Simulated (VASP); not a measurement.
Level of theory: PBE GGA, VASP's PBE PAW potentials (set 64) (plane waves; VASP).

Input for VASP

INCAR:
```
# general
SYSTEM =EuS
PREC   =Accurate
ENCUT  =400
LREAL  =.FALSE.
LASPH  =.TRUE.

# electronic loop
EDIFF  =1E-6   # SCF stop (eV)
NELM   =100
ALGO   =Normal   # blocked Davidson
LMAXMIX=6   # l cut-off of mixed one-centre charges

# smearing
ISMEAR =0
SIGMA  =0.05

# functional
GGA    =PE   # PBE

# ions
ISIF   =2   # forces and stress, cell fixed

# output
LWAVE  =.FALSE.
LCHARG =.FALSE.
```

### POSCAR
```
EuS
1.0
  0.0000000000   2.9850000000   2.9850000000
  2.9850000000   0.0000000000   2.9850000000
  2.9850000000   2.9850000000   0.0000000000
Eu S
1 1
Cartesian
  0.0000000000   0.0000000000   0.0000000000
  2.9850000000   2.9850000000   2.9850000000
```

### KPOINTS
```
Automatic mesh
0
Gamma
7 7 7
0 0 0
```

POTCAR, in this order: Eu_2 S (PBE.64 set). Program: vasp_std.

The run wrote:

### OUTCAR
```
 ion  position               nearest neighbor table
   1  0.000  0.000  0.000-   2 2.98   2 2.98   2 2.98   2 2.98   2 2.98   2 2.98
   2  0.500  0.500  0.500-   1 2.98   1 2.98   1 2.98   1 2.98   1 2.98   1 2.98
  LATTYP: Found a face centered cubic cell.
 ALAT       =     5.9700000000
 Subroutine PRICEL returns:
 Original cell was already a primitive cell.
 Subroutine GETGRP returns: Found 48 space group operations
The static configuration has the point symmetry O_h .
The dynamic configuration has the point symmetry O_h .
 Subroutine INISYM returns: Found 48 space group operations
 Subroutine IBZKPT returns following result:
 Found     20 irreducible k-points:

 Following reciprocal coordinates:
            Coordinates               Weight
  0.000000  0.000000  0.000000      1.000000
  0.142857  0.000000  0.000000      8.000000
  0.285714  0.000000  0.000000      8.000000
  0.428571  0.000000  0.000000      8.000000
  0.142857  0.142857  0.000000      6.000000
  0.285714  0.142857  0.000000     24.000000
  0.428571  0.142857  0.000000     24.000000
 -0.428571  0.142857  0.000000     24.000000
 -0.285714  0.142857  0.000000     24.000000
 -0.142857  0.142857  0.000000     12.000000
  0.285714  0.285714  0.000000      6.000000
  0.428571  0.285714  0.000000     24.000000
 -0.428571  0.285714  0.000000     24.000000
 -0.285714  0.285714  0.000000     12.000000
  0.428571  0.428571  0.000000      6.000000
 -0.428571  0.428571  0.000000     12.000000
  0.428571  0.285714  0.142857     24.000000
 -0.428571  0.285714  0.142857     48.000000
 -0.428571  0.428571  0.142857     24.000000
 -0.285714  0.428571  0.142857     24.000000
   k-points           NKPTS =     20   k-points in BZ     NKDIM =     20   number of bands    NBANDS=     11
   number of dos      NEDOS =    301   number of ions     NIONS =      2
   total plane-waves  NPLWV =  21952
   dimension x,y,z NGX =    28 NGY =   28 NGZ =   28
...
```

**OSZICAR**
```
       N       E                     dE             d eps       ncg     rms          rms(c)
DAV:   1     0.575903981142E+02    0.57590E+02   -0.51610E+03   480   0.903E+02
DAV:   2    -0.550996466130E+01   -0.63100E+02   -0.58671E+02   655   0.262E+02
DAV:   3    -0.107924975065E+02   -0.52825E+01   -0.51884E+01   712   0.589E+01
DAV:   4    -0.109121038162E+02   -0.11961E+00   -0.11930E+00   706   0.732E+00
DAV:   5    -0.109153127326E+02   -0.32089E-02   -0.32079E-02   738   0.115E+00    0.123E+01
DAV:   6    -0.105984190868E+02    0.31689E+00   -0.97374E-01   696   0.563E+00    0.875E+00
DAV:   7    -0.106120010937E+02   -0.13582E-01   -0.16391E-01   776   0.265E+00    0.328E+00
DAV:   8    -0.106169671738E+02   -0.49661E-02   -0.20832E-02   658   0.985E-01    0.173E-01
DAV:   9    -0.106173541963E+02   -0.38702E-03   -0.83352E-04   599   0.244E-01    0.126E-01
DAV:  10    -0.106177059201E+02   -0.35172E-03   -0.52390E-04   576   0.163E-01    0.779E-02
DAV:  11    -0.106176919760E+02    0.13944E-04   -0.10487E-04   709   0.616E-02    0.200E-02
DAV:  12    -0.106176928667E+02   -0.89071E-06   -0.35959E-06   638   0.163E-02
   1 F= -.10617693E+02 E0= -.10617693E+02  d E =-.161332E-16
```

File OUTCAR:
```
------------------------ aborting loop because EDIFF is reached ----------------------------------------
  FORCE on cell =-STRESS in cart. coord.  units (eV):
  Direction    XX          YY          ZZ          XY          YZ          ZX
  --------------------------------------------------------------------------------------
  Total       -0.8161433     -0.8161433     -0.8161433      0.0000000      0.0000000     -0.0000000
  in kB      -24.5818188    -24.5818188    -24.5818188      0.0000000      0.0000000     -0.0000000
  external PRESSURE =     -24.5818188 kB  Pullay stress =       0.0000000 kB
  volume of cell :       53.19
      direct lattice vectors                 reciprocal lattice vectors
     0.000000000  2.985000000  2.985000000    -0.167504188  0.167504188  0.167504188
     2.985000000  0.000000000  2.985000000     0.167504188 -0.167504188  0.167504188
     2.985000000  2.985000000  0.000000000     0.167504188  0.167504188 -0.167504188
  FREE ENERGIE OF THE ION-ELECTRON SYSTEM (eV)
  ---------------------------------------------------
  free  energy   TOTEN  =       -10.6176928667 eV

  energy  without entropy=      -10.6176928667  energy(sigma->0) =      -10.61769287
```
(Selected blocks of OUTCAR.)

The 4f electrons are frozen in the core of the lanthanide potential, so 4f levels, which can set the real gap, and their magnetism are missing.

The compound is EuS in the rock salt structure. The cell was not relaxed at this level.
